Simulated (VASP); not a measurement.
# NbTe (P1) in VASP: convergence with ENAUG

Aim: find how far ENAUG must go before the results for NbTe settle, at PBE. This setting moves, with any that are tied to it; all else stays.

All numbers are computed with VASP 6.6.1; they aren't measurements. Logs are shortened: lines on timing, memory, paths and dates and some standing lists are left out, and cuts for length are marked.

## Step 1: The cell of the first run

The typed cell holds 2 atoms: a = 3.426 Å, b = 3.426 Å, c = 3.426 Å, α = 90.00°, β = 90.00°, γ = 90.00°.

The cell was built by a generator and needn't be a form met in nature.

The cell isn't the ideal one: atoms moved at random, drawn with an rms of 0.02 Å.

## Step 2: With ENAUG 300

INCAR

```
ALGO     = Fast           # electronic algorithm
EDIFF    = 1E-6           # SCF threshold, eV
ENAUG    = 300          
ENCUT    = 500            # plane-wave cutoff, eV
GGA      = PE             # functional
ISIF     = 2              # what is computed and relaxed
ISMEAR   = 0              # smearing method
LASPH    = T              # aspherical terms in the spheres
LCHARG   = F              # write CHGCAR
LREAL    = F              # projectors in reciprocal space
LWAVE    = F              # write WAVECAR
NELM     = 100            # most SCF steps
PREC     = Medium         # precision mode
SIGMA    = 0.02           # smearing width, eV
```

KPOINTS

```
k-points
0
Gamma
  6 6 6
```

POSCAR

```
NbTe
1.0
    3.4257000000      0.0000000000      0.0000000000
    0.0000000000      3.4257000000      0.0000000000
    0.0000000000      0.0000000000      3.4257000000
Nb Te
1 1
Direct
    0.5000030000      0.5022340000      0.5023830000
   -0.0033900000     -0.0037380000     -0.0038680000
```

Potentials or basis: VASP PAW PBE potentials, release 64 (Nb_pv, Te).

On the command line:

```
$ cat potpaw_PBE.64/Nb_pv/POTCAR potpaw_PBE.64/Te/POTCAR > POTCAR
$ mpirun -np 1 vasp_std > vasp.out
```

It took 28 s on 1 thread of Intel Xeon Platinum 8559C (Emerald Rapids), shared host; peak memory 0.15 GiB.

What came out:

* Free energy: -13.3211 eV
* Pressure: 1.0 GPa
* Largest force: 0.119 eV/Å
* Band gap on the k mesh: none (metal or under the smearing width)

## Step 3: With ENAUG 400

INCAR: that of step 2 with these lines changed.

```diff
@@ -2,3 +2,3 @@
 EDIFF    = 1E-6           # SCF threshold, eV
-ENAUG    = 300          
+ENAUG    = 400          
 ENCUT    = 500            # plane-wave cutoff, eV
```

KPOINTS is that of step 2.

POSCAR is that of step 2.

Potentials or basis: VASP PAW PBE potentials, release 64 (Nb_pv, Te).

On the command line:

```
$ cat potpaw_PBE.64/Nb_pv/POTCAR potpaw_PBE.64/Te/POTCAR > POTCAR
$ mpirun -np 1 vasp_std > vasp.out
```

Run time: 36 s. Hardware: 1 thread of Intel Xeon Platinum 8559C (Emerald Rapids), shared host; peak memory 0.15 GiB.

Results:

```
Free energy            : -13.3209 eV
Pressure               : 1.0 GPa
Largest force          : 0.118 eV/Å
Band gap on the k mesh : none (metal or under the smearing width)
```

## Step 4: With ENAUG 500

INCAR: that of step 3 with these lines changed.

```diff
@@ -2,3 +2,3 @@
 EDIFF    = 1E-6           # SCF threshold, eV
-ENAUG    = 400          
+ENAUG    = 500          
 ENCUT    = 500            # plane-wave cutoff, eV
```

KPOINTS is that of step 3.

POSCAR is that of step 3.

On the command line:

```
$ cat potpaw_PBE.64/Nb_pv/POTCAR potpaw_PBE.64/Te/POTCAR > POTCAR
$ mpirun -np 1 vasp_std > vasp.out
```

Run time: 35 s. Hardware: 1 thread of Intel Xeon Platinum 8559C (Emerald Rapids), shared host; peak memory 0.15 GiB.

What came out:

```yaml
Free_energy: -13.3209 eV
Pressure: 1.0 GPa
Largest_force: 0.118 eV/Å
Band_gap_on_the_k_mesh: none (metal or under the smearing width)
```

## Step 5: With ENAUG 700

INCAR: that of step 4 with these lines changed.

```diff
@@ -2,3 +2,3 @@
 EDIFF    = 1E-6           # SCF threshold, eV
-ENAUG    = 500          
+ENAUG    = 700          
 ENCUT    = 500            # plane-wave cutoff, eV
```

KPOINTS is that of step 4.

POSCAR is that of step 4.

On the command line:

```
$ cat potpaw_PBE.64/Nb_pv/POTCAR potpaw_PBE.64/Te/POTCAR > POTCAR
$ mpirun -np 1 vasp_std > vasp.out
```

It took 34 s on 1 thread of Intel Xeon Platinum 8559C (Emerald Rapids), shared host; peak memory 0.16 GiB.

What came out:

```
Free energy            : -13.3207 eV
Pressure               : 1.0 GPa
Largest force          : 0.118 eV/Å
Band gap on the k mesh : none (metal or under the smearing width)
```

## Step 6: With ENAUG 900

INCAR: that of step 5 with these lines changed.

```diff
@@ -2,3 +2,3 @@
 EDIFF    = 1E-6           # SCF threshold, eV
-ENAUG    = 700          
+ENAUG    = 900          
 ENCUT    = 500            # plane-wave cutoff, eV
```

KPOINTS is that of step 5.

POSCAR is that of step 5.

Potentials or basis: VASP PAW PBE potentials, release 64 (Nb_pv, Te).

On the command line:

```
$ cat potpaw_PBE.64/Nb_pv/POTCAR potpaw_PBE.64/Te/POTCAR > POTCAR
$ mpirun -np 1 vasp_std > vasp.out
```

Wall time 31 s (1 thread of Intel Xeon Platinum 8559C (Emerald Rapids), shared host); peak memory 0.16 GiB.

What came out:

* Free energy: -13.3207 eV
* Pressure: 1.0 GPa
* Largest force: 0.118 eV/Å
* Band gap on the k mesh: none (metal or under the smearing width)

## Step 7: With ENAUG 1200

INCAR: that of step 6 with these lines changed.

```diff
@@ -2,3 +2,3 @@
 EDIFF    = 1E-6           # SCF threshold, eV
-ENAUG    = 900          
+ENAUG    = 1200         
 ENCUT    = 500            # plane-wave cutoff, eV
```

KPOINTS is that of step 6.

POSCAR is that of step 6.

On the command line:

```
$ cat potpaw_PBE.64/Nb_pv/POTCAR potpaw_PBE.64/Te/POTCAR > POTCAR
$ mpirun -np 1 vasp_std > vasp.out
```

It took 32 s on 1 thread of Intel Xeon Platinum 8559C (Emerald Rapids), shared host; peak memory 0.16 GiB.

Results:

```yaml
Free_energy: -13.3208 eV
Pressure: 1.0 GPa
Largest_force: 0.118 eV/Å
Band_gap_on_the_k_mesh: none (metal or under the smearing width)
```

## Step 8: With ENAUG 1600

INCAR: that of step 7 with these lines changed.

```diff
@@ -2,3 +2,3 @@
 EDIFF    = 1E-6           # SCF threshold, eV
-ENAUG    = 1200         
+ENAUG    = 1600         
 ENCUT    = 500            # plane-wave cutoff, eV
```

KPOINTS is that of step 7.

POSCAR is that of step 7.

Potentials or basis: VASP PAW PBE potentials, release 64 (Nb_pv, Te).

On the command line:

```
$ cat potpaw_PBE.64/Nb_pv/POTCAR potpaw_PBE.64/Te/POTCAR > POTCAR
$ mpirun -np 1 vasp_std > vasp.out
```

OUTCAR:

```text
EDIFF = 1E-6
   ENCUT = 500
   GGA = PE
   ISIF = 2
   ISMEAR = 0
   LASPH = T
   LREAL = F
   NELM = 100
   PREC = Medium

 ion  position               nearest neighbor table
   1  0.500  0.502  0.502-   2 2.94   2 2.95   2 2.96   2 2.96   2 2.97   2 2.97   2 2.98   2 3.00

   2  0.997  0.996  0.996-   1 2.94   1 2.95   1 2.96   1 2.96   1 2.97   1 2.97   1 2.98   1 3.00

  LATTYP: Found a simple cubic cell.
 ALAT       =     3.4257000000

  Lattice vectors:

 A1 = (   3.4257000000,   0.0000000000,   0.0000000000)
 A2 = (   0.0000000000,   3.4257000000,   0.0000000000)
 A3 = (   0.0000000000,   0.0000000000,   3.4257000000)

Analysis of symmetry for initial positions (statically):
=====================================================================
 Subroutine PRICEL returns:
 Original cell was already a primitive cell.

 Routine SETGRP: Setting up the symmetry group for a
 simple cubic supercell.

 Subroutine GETGRP returns: Found  1 space group operations
 (whereof  1 operations were pure point group operations)
 out of a pool of 48 trial point group operations.

The static configuration has the point symmetry C_1 .

Analysis of symmetry for dynamics (positions and initial velocities):
=====================================================================
 Subroutine PRICEL returns:
 Original cell was already a primitive cell.

 Routine SETGRP: Setting up the symmetry group for a
 simple cubic supercell.

 Subroutine GETGRP returns: Found  1 space group operations
 (whereof  1 operations were pure point group operations)
 out of a pool of 48 trial point group operations.

The dynamic configuration has the point symmetry C_1 .

 Subroutine INISYM returns: Found  1 space group operations
 (whereof  1 operations are pure point group operations),
 and found     1 'primitive' translations

----------------------------------------------------------------------------------------

                                     Primitive cell

  volume of cell :      40.2020

  direct lattice vectors                    reciprocal lattice vectors
     3.425700000  0.000000000  0.000000000     0.291911142  0.000000000  0.000000000
     0.000000000  3.425700000  0.000000000     0.000000000  0.291911142  0.000000000
     0.000000000  0.000000000  3.425700000     0.000000000  0.000000000  0.291911142

  length of vectors
     3.425700000  3.425700000  3.425700000     0.291911142  0.291911142  0.291911142

  position of ions in fractional coordinates (direct lattice)
     0.500003000  0.502234000  0.502383000
     0.996610000  0.996262000  0.996132000

[... 80 lines left out ...]
   IBRION =     -1    ionic relax: 0-MD 1-quasi-New 2-CG
   NFREE  =      0    steps in history (QN), initial steepest desc. (CG)
   ISIF   =      2    stress and relaxation
   ISYM   =      2    0-nonsym 1-usesym 2-fastsym
   POTIM  = 0.5000    time-step for ionic-motion
   TEBEG  =    0.0;   TEEND  =   0.0 temperature during run
   PSTRESS=    0.0 pullay stress
   NELECT =      17.0000    total number of electrons
   NUPDOWN=      -1.0000    fix difference up-down
   EMIN   =  10.00;   EMAX   =-10.00  energy-range for DOS
   EFERMI =   0.00;   METHOD = LEGACY
   ISMEAR =     0;   SIGMA  =   0.02  broadening in eV -4-tet -1-fermi 0-gaus
   EFERMI_NEDOS =   21; number of points for ismear=-14 and -15
   IALGO  =     68    algorithm
   IMIX   =      4    mixing-type and parameters
     AMIX     =   0.40;   BMIX     =  1.00
     AMIX_MAG =   1.60;   BMIX_MAG =  1.00
  volume/ion in A,a.u.               =      20.10       135.65
  Fermi-wavevector in a.u.,A,eV,Ry     =   1.228783  2.322063 20.543536  1.509907
  Thomas-Fermi vector in A             =   2.363695
   LORBIT       =      0    0 simple, 1 ext, 2 COOP (PROOUT), +10 PAW based schemes
   GGA     = PE    functional components
   LHFCALC =     F    Hartree Fock is set to
   AEXX    =    0.0000 exact exchange contribution
   IVDW    =     0    specifies the selected vdW correction
   LEPSILON=     F    determine dielectric tensor
   LRPA    =     F    only Hartree local field effects (RPA)
 non-spin polarized calculation
 RMM-DIIS sequential band-by-band and
 Gauss-broadening in eV      SIGMA  =   0.02
  energy-cutoff  :      500.00
  volume of cell :       40.20
 maximum number of plane-waves:      1064
   NGX = 13   NGY = 13   NGZ = 13

 number of electron      17.0000001 magnetization

 Free energy of the ion-electron system (eV)
  ---------------------------------------------------
  ext. energy  EPLUGINS =         0.00000000
  ---------------------------------------------------
  free energy    TOTEN  =       -13.32075292 eV

  energy without entropy =      -13.31793224  energy(sigma->0) =      -13.31934258

 E-fermi :   9.1855     XC(G=0): -11.7794

 val. band max:        9.1820593268   @ k =   0.3333   0.3333   0.0000
 cond. band min:       9.1876832151   @ k =   0.0000   0.3333   0.5000
 fundamental gap:      0.0056238883
 Fermi energy:         9.1854654312

 k-point     1 :       0.0000    0.0000    0.0000
  band No.  band energies     occupation
      1     -22.0742      2.00000
      2     -22.0740      2.00000
      3     -22.0736      2.00000
      4      -5.1464      2.00000
      5       6.5798      2.00000
      6       6.5833      2.00000
      7       8.0653      2.00000
      8       8.0717      2.00000
      9       8.0772      2.00000
     10      10.2921      0.00000
     11      10.2931      0.00000
     12      10.2944      0.00000
[... 331 lines left out ...]
 k-point    24 :      -0.1667    0.0000    0.3333
  band No.  band energies     occupation
      1     -22.2160      2.00000
      2     -22.1055      2.00000
      3     -22.0543      2.00000
      4      -3.7782      2.00000
      5       2.9037      2.00000
      6       5.5262      2.00000
      7       6.9727      2.00000
      8       7.5881      2.00000
      9       9.8259      0.00000
     10      10.4346      0.00000
     11      11.4129      0.00000
     12      12.8222      0.00000

 [... further k-points ...]

------------------------ aborting loop because EDIFF is reached ----------------------------------------

  FORCE on cell =-STRESS in cart. coord.  units (eV):
  Direction    XX          YY          ZZ          XY          YZ          ZX
  --------------------------------------------------------------------------------------
  -------------------------------------------------------------------------------------
  Total        0.2565029      0.2486320      0.2474711      0.0079428      0.0147134      0.0082688
  in kB       10.2224478      9.9087689      9.8625016      0.3165438      0.5863752      0.3295368
  external PRESSURE =       9.9979061 kB  Pullay stress =       0.0000000 kB

 VOLUME and BASIS-vectors are now :
 -----------------------------------------------------------------------------
  energy-cutoff  :      500.00
  volume of cell :       40.20
      direct lattice vectors                 reciprocal lattice vectors
     3.425700000  0.000000000  0.000000000     0.291911142  0.000000000  0.000000000
     0.000000000  3.425700000  0.000000000     0.000000000  0.291911142  0.000000000
     0.000000000  0.000000000  3.425700000     0.000000000  0.000000000  0.291911142

 POSITION                                       TOTAL-FORCE (eV/Angst)
 -----------------------------------------------------------------------------------
      1.71286      1.72050      1.72101        -0.043143     -0.075851     -0.079393
      3.41409      3.41289      3.41245         0.043143      0.075851      0.079393
 -----------------------------------------------------------------------------------
    total drift:                                0.000143      0.000238      0.000240

  FREE ENERGIE OF THE ION-ELECTRON SYSTEM (eV)
  ---------------------------------------------------
  free  energy   TOTEN  =       -13.3207529219 eV

  energy  without entropy=      -13.3179322432  energy(sigma->0) =      -13.31934258
```

Run time: 26 s. Hardware: 1 thread of Intel Xeon Platinum 8559C (Emerald Rapids), shared host; peak memory 0.18 GiB.

What came out:

* Free energy: -13.3208 eV
* Pressure: 1.0 GPa
* Largest force: 0.118 eV/Å
* Band gap on the k mesh: none (metal or under the smearing width)

## Step 9: The series at a glance

```csv
ENAUG,"energy less the tightest run, at zero smearing (meV/atom)",SCF cycles,CPU time (s),peak memory (GiB)
300,-0.17,15,21,0.15
400,-0.06,15,30,0.15
500,-0.06,15,29,0.15
700,0.00,15,28,0.16
900,0.01,15,25,0.16
1200,0.00,15,26,0.16
1600,0.00,15,20,0.18
```

Against the tightest run, the energy stays within 1 meV/atom from 300 on. The tightest run that finished is the yardstick and may itself not be fully converged.
